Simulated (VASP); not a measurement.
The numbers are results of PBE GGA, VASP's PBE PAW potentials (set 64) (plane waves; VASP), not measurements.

A VASP calculation is set up with these files.

**KPOINTS**
```
Regular mesh
0
gamma
 8 8 8
```

INCAR:
```
ALGO = Normal
EDIFF = 1E-6
EDIFFG = -0.02
ENCUT = 500
GGA = PE
IBRION = 2
ISIF = 3
ISMEAR = 0
LASPH = .True.
LCHARG = .False.
LMAXMIX = 4
LREAL = .False.
LWAVE = .False.
NELM = 100
NSW = 40
PREC = Accurate
PSTRESS = 100
SIGMA = 0.05
SYSTEM = SnTe
```

POSCAR:
```
SnTe
1
   -0.0000000000     3.0278922898     3.0278922898
    3.0278922898    -0.0000000000     3.0278922898
    3.0278922898     3.0278922898    -0.0000000000
Sn Te
1 1
Direct
  0.0000000000   0.0000000000   0.0000000000
  0.5000000000   0.5000000000   0.5000000000
```

POTCAR, in this order: Sn_d Te (PBE.64 set). Program: vasp_std.

What VASP printed:

**OSZICAR**
```
       N       E                     dE             d eps       ncg     rms          rms(c)
DAV:   1     0.123227289432E+03    0.12323E+03   -0.97502E+03   818   0.168E+03
DAV:   2     0.298491940623E+01   -0.12024E+03   -0.11837E+03   842   0.374E+02
DAV:   3    -0.706696615350E+01   -0.10052E+02   -0.99804E+01  1088   0.981E+01
DAV:   4    -0.730267042000E+01   -0.23570E+00   -0.23566E+00   916   0.166E+01
DAV:   5    -0.731279515162E+01   -0.10125E-01   -0.10125E-01  1174   0.324E+00    0.648E+00
DAV:   6    -0.728448045420E+01    0.28315E-01   -0.63103E-02  1116   0.219E+00    0.401E+00
DAV:   7    -0.728514696881E+01   -0.66651E-03   -0.39665E-02   992   0.133E+00    0.434E-01
DAV:   8    -0.728443256283E+01    0.71441E-03   -0.67344E-03  1008   0.794E-01    0.200E-01
DAV:   9    -0.728454817702E+01   -0.11561E-03   -0.39626E-04   992   0.232E-01    0.102E-01
DAV:  10    -0.728454746633E+01    0.71069E-06   -0.31739E-05  1072   0.776E-02    0.389E-02
DAV:  11    -0.728454857969E+01   -0.11134E-05   -0.61923E-06   914   0.281E-02    0.104E-02
DAV:  12    -0.728454816713E+01    0.41256E-06   -0.62270E-07   640   0.914E-03
   1 F= -.38192494E+01 E0= -.38192465E+01  d E =-.381925E+01
       N       E                     dE             d eps       ncg     rms          rms(c)
DAV:   1    -0.729699020519E+01   -0.12442E-01   -0.36000E-02  1022   0.328E+00    0.238E-01
DAV:   2    -0.729573511770E+01    0.12551E-02   -0.21345E-03   986   0.849E-01    0.991E-02
DAV:   3    -0.729541545213E+01    0.31967E-03   -0.89450E-04  1030   0.494E-01    0.191E-02
DAV:   4    -0.729540395282E+01    0.11499E-04   -0.28458E-05   860   0.529E-02    0.207E-02
DAV:   5    -0.729539667748E+01    0.72753E-05   -0.33622E-06   932   0.156E-02    0.441E-03
DAV:   6    -0.729539629808E+01    0.37940E-06   -0.37948E-07   418   0.110E-02
   2 F= -.38192335E+01 E0= -.38192315E+01  d E =0.159697E-04
       N       E                     dE             d eps       ncg     rms          rms(c)
DAV:   1    -0.728979315520E+01    0.56035E-02   -0.11503E-02  1010   0.184E+00    0.135E-01
DAV:   2    -0.728938511308E+01    0.40804E-03   -0.69046E-04   992   0.484E-01    0.562E-02
DAV:   3    -0.728928535192E+01    0.99761E-04   -0.28518E-04  1016   0.280E-01    0.107E-02
DAV:   4    -0.728928447989E+01    0.87203E-06   -0.92085E-06   860   0.301E-02
   3 F= -.38192762E+01 E0= -.38192737E+01  d E =-.267768E-04
```

File OUTCAR:
```
------------------------ aborting loop because EDIFF is reached ----------------------------------------
  FORCE on cell =-STRESS in cart. coord.  units (eV):
  Direction    XX          YY          ZZ          XY          YZ          ZX
  --------------------------------------------------------------------------------------
  Total        3.4931644      3.4931644      3.4931644      0.0000000      0.0000000      0.0000000
  in kB      100.6673222    100.6673222    100.6673222      0.0000000      0.0000000      0.0000000
  external PRESSURE =       0.6673222 kB  Pullay stress =     100.0000000 kB
  volume of cell :       55.60
      direct lattice vectors                 reciprocal lattice vectors
     0.000000000  3.029263361  3.029263361    -0.165056629  0.165056629  0.165056629
     3.029263361 -0.000000000  3.029263361     0.165056629 -0.165056629  0.165056629
     3.029263361  3.029263361  0.000000000     0.165056629  0.165056629 -0.165056629
 POSITION                                       TOTAL-FORCE (eV/Angst)
 -----------------------------------------------------------------------------------
      0.00000      0.00000      0.00000        -0.000000     -0.000000      0.000000
      3.02926      3.02926      3.02926         0.000000      0.000000     -0.000000
 -----------------------------------------------------------------------------------
    total drift:                                0.000000     -0.000000     -0.000000
  FREE ENERGIE OF THE ION-ELECTRON SYSTEM (eV)
  ---------------------------------------------------
  free  energy   TOTEN  =        -7.2892844799 eV

  energy  without entropy=       -7.2892795465  energy(sigma->0) =       -7.28928201
  enthalpy is  TOTEN    =        -3.8192762129 eV   P V=        3.4700082670

 reached required accuracy - stopping structural energy minimisation
```
(Selected blocks of OUTCAR.)

File CONTCAR:
```
SnTe
   1.00000000000000
     0.0000000000000000    3.0292633608621578    3.0292633608621578
     3.0292633608621578   -0.0000000000000000    3.0292633608621578
     3.0292633608621578    3.0292633608621578    0.0000000000000000
  Sn              Te
     1     1
Direct
     0.0000000000000000    0.0000000000000000    0.0000000000000000
     0.5000000000000000    0.5000000000000000    0.5000000000000000
```

The compound is SnTe in the rock salt structure, which distorts at low temperature. This run relaxes it under an external pressure of 10 GPa, where real SnTe has already left rock salt for an orthorhombic structure, so the cell is a hypothetical one. Symmetry was kept, so distortions that lower it aren't found.
